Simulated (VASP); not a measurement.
Method: PBE GGA with D3 dispersion (Becke-Johnson damping), VASP's PBE PAW potentials (set 64) (plane waves; VASP).

VASP input:

KPOINTS:
```
Regular mesh
0
Gamma
9 9 9
```

INCAR:
```
SYSTEM = SiC
PREC = Accurate; ENCUT = 520; LREAL = F
LASPH = T
EDIFF = 1E-6; NELM = 100; ALGO = Normal
ISMEAR = 0; SIGMA = 0.05
GGA = PE; IVDW = 12
IBRION = 2; NSW = 60; ISIF = 3
EDIFFG = -0.01
LWAVE = F; LCHARG = F
```

### POSCAR
```
SiC
1
    0.0000000000     2.1800000000     2.1800000000
    2.1800000000     0.0000000000     2.1800000000
    2.1800000000     2.1800000000     0.0000000000
Si C
1 1
Direct
  0.0000000000   0.0000000000   0.0000000000
  0.2500000000   0.2500000000   0.2500000000
```

POTCAR, in this order: Si C (PBE.64 set). Program: vasp_std.

What VASP printed:

### OUTCAR
```
 ion  position               nearest neighbor table
   1  0.000  0.000  0.000-   2 1.89   2 1.89   2 1.89   2 1.89
   2  0.250  0.250  0.250-   1 1.89   1 1.89   1 1.89   1 1.89
  LATTYP: Found a face centered cubic cell.
 ALAT       =     4.3600000000
 Subroutine PRICEL returns:
 Original cell was already a primitive cell.
 Subroutine GETGRP returns: Found 24 space group operations
The static configuration has the point symmetry T_d .
The dynamic configuration has the point symmetry T_d .
 Subroutine INISYM returns: Found 24 space group operations
 Subroutine IBZKPT returns following result:
 Found     35 irreducible k-points:

 Following reciprocal coordinates:
            Coordinates               Weight
  0.000000  0.000000  0.000000      1.000000
  0.111111  0.000000  0.000000      8.000000
  0.222222  0.000000  0.000000      8.000000
  0.333333  0.000000  0.000000      8.000000
  0.444444  0.000000  0.000000      8.000000
  0.111111  0.111111  0.000000      6.000000
  0.222222  0.111111  0.000000     24.000000
  0.333333  0.111111  0.000000     24.000000
  0.444444  0.111111  0.000000     24.000000
 -0.444444  0.111111  0.000000     24.000000
 -0.333333  0.111111  0.000000     24.000000
 -0.222222  0.111111  0.000000     24.000000
 -0.111111  0.111111  0.000000     12.000000
  0.222222  0.222222  0.000000      6.000000
  0.333333  0.222222  0.000000     24.000000
  0.444444  0.222222  0.000000     24.000000
 -0.444444  0.222222  0.000000     24.000000
 -0.333333  0.222222  0.000000     24.000000
 -0.222222  0.222222  0.000000     12.000000
  0.333333  0.333333  0.000000      6.000000
  0.444444  0.333333  0.000000     24.000000
 -0.444444  0.333333  0.000000     24.000000
 -0.333333  0.333333  0.000000     12.000000
  0.444444  0.444444  0.000000      6.000000
 -0.444444  0.444444  0.000000     12.000000
  0.333333  0.222222  0.111111     24.000000
  0.444444  0.222222  0.111111     48.000000
 -0.444444  0.222222  0.111111     48.000000
  0.444444  0.333333  0.111111     24.000000
 -0.444444  0.333333  0.111111     48.000000
 -0.333333  0.333333  0.111111     48.000000
 -0.222222  0.333333  0.111111     24.000000
 -0.444444  0.444444  0.111111     24.000000
 -0.333333  0.444444  0.111111     24.000000
 -0.333333  0.444444  0.222222     24.000000
   k-points           NKPTS =     35   k-points in BZ     NKDIM =     35   number of bands    NBANDS=      8
   number of dos      NEDOS =    301   number of ions     NIONS =      2
   total plane-waves  NPLWV =  13824
   dimension x,y,z NGX =    24 NGY =   24 NGZ =   24
   dimension x,y,z NGXF=    48 NGYF=   48 NGZF=   48
   ions per type =               1   1
   PREC   = accura    normal or accurate (medium, high low for compatibility)
   ISTART =      0    job   : 0-new  1-cont  2-samecut
   ICHARG =      2    charge: 1-file 2-atom 10-const
   ISPIN  =      1    spin polarized calculation?
   LNONCOLLINEAR =      F non collinear calculations
   LSORBIT =      F    spin-orbit coupling
   INIWAV =      1    electr: 0-lowe 1-rand  2-diag
   ENCUT  =  520.0 eV  38.22 Ry    6.18 a.u.   5.73  5.73  5.73*2*pi/ulx,y,z
   NELM   =    100;   NELMIN=  2; NELMDL= -5     # of ELM steps
   EDIFF  = 0.1E-05   stopping-criterion for ELM
   LREAL  =      F    real-space projection
   NLSPLINE    = F    spline interpolate recip. space projectors
   LMAXMIX     =    2 max onsite mixed and CHGCAR
   VOSKOWN=      0    Vosko Wilk Nusair interpolation
   EDIFFG = -.1E-01   stopping-criterion for IOM
   NSW    =     60    number of steps for IOM
   NBLOCK =      1;   KBLOCK =     60    inner block; outer block
   IBRION =      2    ionic relax: 0-MD 1-quasi-New 2-CG
...
```

### OSZICAR
```
       N       E                     dE             d eps       ncg     rms          rms(c)
DAV:   1     0.394228371343E+01    0.39423E+01   -0.40155E+03   584   0.825E+02
DAV:   2    -0.165636053645E+02   -0.20506E+02   -0.18528E+02   800   0.106E+02
DAV:   3    -0.169082562605E+02   -0.34465E+00   -0.34465E+00   672   0.169E+01
DAV:   4    -0.169093762696E+02   -0.11200E-02   -0.11200E-02   824   0.101E+00
DAV:   5    -0.169093784853E+02   -0.22157E-05   -0.22157E-05   712   0.262E-02    0.880E+00
DAV:   6    -0.151188632554E+02    0.17905E+01   -0.76064E+00   616   0.157E+01    0.387E+00
DAV:   7    -0.150653107902E+02    0.53552E-01   -0.34007E-01   856   0.414E+00    0.178E+00
DAV:   8    -0.150575943174E+02    0.77165E-02   -0.18740E-02   568   0.126E+00    0.162E-01
DAV:   9    -0.150578874425E+02   -0.29313E-03   -0.77819E-04   888   0.242E-01    0.103E-01
DAV:  10    -0.150579974083E+02   -0.10997E-03   -0.20653E-04   728   0.114E-01    0.219E-02
DAV:  11    -0.150579983120E+02   -0.90366E-06   -0.41268E-05   704   0.395E-02    0.548E-03
DAV:  12    -0.150579984639E+02   -0.15197E-06   -0.16270E-06   496   0.989E-03
   1 F= -.15659396E+02 E0= -.15659396E+02  d E =-.156594E+02
       N       E                     dE             d eps       ncg     rms          rms(c)
DAV:   1    -0.150495820254E+02    0.84163E-02   -0.73144E-02   608   0.238E+00    0.302E-01
DAV:   2    -0.150483436374E+02    0.12384E-02   -0.31531E-03   664   0.372E-01    0.150E-01
DAV:   3    -0.150480865290E+02    0.25711E-03   -0.43405E-04   728   0.147E-01    0.385E-02
DAV:   4    -0.150480459181E+02    0.40611E-04   -0.61140E-05   600   0.484E-02    0.180E-02
DAV:   5    -0.150480460716E+02   -0.15357E-06   -0.17652E-06   640   0.109E-02
   2 F= -.15659351E+02 E0= -.15659351E+02  d E =0.443203E-04
       N       E                     dE             d eps       ncg     rms          rms(c)
DAV:   1    -0.150544219519E+02   -0.63760E-02   -0.18295E-02   592   0.118E+00    0.150E-01
DAV:   2    -0.150541027602E+02    0.31919E-03   -0.81057E-04   672   0.188E-01    0.749E-02
DAV:   3    -0.150540338751E+02    0.68885E-04   -0.10733E-04   720   0.730E-02    0.196E-02
DAV:   4    -0.150540209669E+02    0.12908E-04   -0.15528E-05   600   0.244E-02    0.894E-03
DAV:   5    -0.150540201894E+02    0.77752E-06   -0.41154E-07   320   0.543E-03
   3 F= -.15660317E+02 E0= -.15660317E+02  d E =-.921012E-03
```

OUTCAR:
```
------------------------ aborting loop because EDIFF is reached ----------------------------------------
 Edisp (eV)   -0.60630
  FORCE on cell =-STRESS in cart. coord.  units (eV):
  Direction    XX          YY          ZZ          XY          YZ          ZX
  --------------------------------------------------------------------------------------
  Total       0.00136     0.00136     0.00136    -0.00000     0.00000     0.00000
  in kB       0.10610     0.10610     0.10610    -0.00000     0.00000     0.00000
  external pressure =        0.11 kB  Pullay stress =        0.00 kB
  volume of cell :       20.55
      direct lattice vectors                 reciprocal lattice vectors
    -0.000000000  2.174116455  2.174116455    -0.229978481  0.229978481  0.229978481
     2.174116455  0.000000000  2.174116455     0.229978481 -0.229978481  0.229978481
     2.174116455  2.174116455 -0.000000000     0.229978481  0.229978481 -0.229978481
  FREE ENERGIE OF THE ION-ELECTRON SYSTEM (eV)
  ---------------------------------------------------
  free  energy   TOTEN  =       -15.6603166666 eV

  energy  without entropy=      -15.6603166666  energy(sigma->0) =      -15.66031667

 reached required accuracy - stopping structural energy minimisation
```
(Selected blocks of OUTCAR.)

### CONTCAR
```
SiC
   1.00000000000000
    -0.0000000000000000    2.1741164550516152    2.1741164550516152
     2.1741164550516152    0.0000000000000000    2.1741164550516152
     2.1741164550516152    2.1741164550516152   -0.0000000000000000
  Si              C
     1     1
Direct
     0.0000000000000000    0.0000000000000000    0.0000000000000000
     0.2500000000000000    0.2500000000000000    0.2500000000000000
```

The compound is SiC in the zinc blende structure. This run relaxes it. Symmetry was kept, so distortions that lower it aren't found.
